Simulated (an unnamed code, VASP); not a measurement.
# BiCl in VASP and in the unnamed code

```
Bi Cl
1.0
     0.00000    3.10750    3.10750
     3.10750    0.00000    3.10750
     3.10750    3.10750    0.00000
Bi Cl
1 1
Direct
  0.00000 0.00000 0.00000
  0.50000 0.50000 0.50000
```

The cell was built by a generator and needn't be a form met in nature.

Alike in both runs: functional r2SCAN; k mesh 5 × 5 × 5; occupations methfessel-paxton of order 1, width 0.005 eV; no spin polarisation.

The unnamed code relaxed the structure, and its values are those at the end. VASP's run is a single point on that final structure, the one shown.

|  | VASP | unnamed code |
| --- | --- | --- |
| version | VASP 6.6.1 | unnamed code |
| potentials or method | VASP PAW PBE potentials, release 64 (Bi_d, Cl) | PAW plane waves |
| plane-wave cutoff (eV) | 520 | 500 |
| valence electrons in the cell | 22 | 22 |

```tsv
	VASP	unnamed code	unnamed code less VASP
gap on the k mesh at the Fermi level (eV)	none	none	-
pressure (GPa)	0.0	0.0	+0.04
```

A gap of «none» marks a metal or a gap that the smearing closes. With one functional, cell and mesh, what is left measures potentials, basis and numerics.

Caveats: the PAW data sets were made with another functional, which shifts forces and pressure a little (VASP); spin-orbit coupling is left out, which moves the levels of the heavy elements.
